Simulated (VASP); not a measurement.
Wanted: the native input for a VASP 6.6.1 run.

| Quantity | Value |
| --- | --- |
| Task | single point |
| Functional | r2SCAN |
| Potentials or basis | VASP PAW PBE potentials, release 64 (O, Co, Ba_sv) |
| Cutoff | 520 eV |
| k mesh | 4 × 4 × 1, shifted |
| Occupations | fermi-dirac, width 0.1322 eV |
| Spin | no spin polarisation |
| Dipole correction | no |
| Further INCAR settings | ALGO = Normal; EDIFF = 1e-06; NBANDS = 48 |

BaCoO3, a slab with vacuum:

```
O Co Ba
1.0
     5.53475    0.00000    0.00000
     2.66847    4.79770    0.00000
     0.00000    0.00000   13.69091
O Co Ba
6 2 2
Direct
  0.28852 0.86147 0.12185
  0.86636 0.83639 0.11605
  0.85662 0.30333 0.12750
  0.71555 0.13985 0.29633
  0.15560 0.13943 0.29809
  0.16065 0.68871 0.30372
  0.99439 0.98429 0.05480
  0.01906 0.96871 0.20809
  0.35327 0.31920 0.12137
  0.68735 0.65454 0.29745
```

The cell was built by a generator and needn't be a form met in nature.

One way to write it, as run:

POSCAR

```
BaCoO3
1.0
    5.5347530000      0.0000000000      0.0000000000
    2.6684680000      4.7977050000      0.0000000000
    0.0000000000      0.0000000000     13.6909050000
O Co Ba
6 2 2
Direct
    0.2885190000      0.8614660000      0.1218470000
    0.8663580000      0.8363900000      0.1160510000
    0.8566220000      0.3033280000      0.1274960000
    0.7155510000      0.1398490000      0.2963290000
    0.1556030000      0.1394330000      0.2980910000
    0.1606450000      0.6887090000      0.3037220000
    0.9943940000      0.9842860000      0.0547970000
    0.0190610000      0.9687130000      0.2080890000
    0.3532690000      0.3192040000      0.1213670000
    0.6873520000      0.6545390000      0.2974530000
```

INCAR.step1

```
SYSTEM = BaCoO3
  PREC = Accurate
  ENCUT = 520
  ISMEAR = 0
  SIGMA = 0.1322
  LREAL = .FALSE.
  LASPH = .TRUE.
  NELM = 100
  LMAXMIX = 4
  NBANDS = 48
  GGA = PE
  ALGO = Normal
  EDIFF = 1E-4
  LWAVE = .TRUE.
  LCHARG = .FALSE.
```

INCAR.step2

```
SYSTEM = BaCoO3
  PREC = Accurate
  ENCUT = 520
  EDIFF = 1E-6
  ISMEAR = -1
  SIGMA = 0.1322
  LREAL = .FALSE.
  LASPH = .TRUE.
  NELM = 100
  ALGO = Normal
  ISIF = 2
  LWAVE = .FALSE.
  LCHARG = .FALSE.
  LMAXMIX = 4
  METAGGA = R2SCAN
  LMIXTAU = .TRUE.
  LORBIT = 11
  NBANDS = 48
  ISTART = 1
```

KPOINTS

```
Automatic mesh
0
Gamma
  4 4 1
  0 0.5 0
```

Potentials or basis: VASP PAW PBE potentials, release 64 (O, Co, Ba_sv).

Command:

```sh
$ cat potpaw_PBE.64/O/POTCAR potpaw_PBE.64/Co/POTCAR potpaw_PBE.64/Ba_sv/POTCAR > POTCAR
$ cp INCAR.step1 INCAR
$ mpirun -np 1 vasp_std > vasp.out
$ cp INCAR.step2 INCAR
$ mpirun -np 1 vasp_std > vasp.out
```

It gave:

```yaml
Largest_force: 10.114 eV/Å
Band_gap_on_the_k_mesh: none (metal or under the smearing width)
Valence_electrons_inside_the_program's_atomic_spheres: O 5.05, 5.09, 4.97, 4.88, 4.86, 4.87; Co 8.97, 8.66; Ba 7.92, 7.88
```

Caveat: the PAW data sets were made with another functional, which shifts forces and pressure a little; the run has no spin polarisation; semilocal functionals often make such compounds metallic where correlation or magnetic order opens a gap, which also shifts bond lengths.

Run time: 12 min on 1 thread of Intel(R) Xeon(R) 6975P-C (Granite Rapids), on a shared host, peak memory 0.54 GiB.
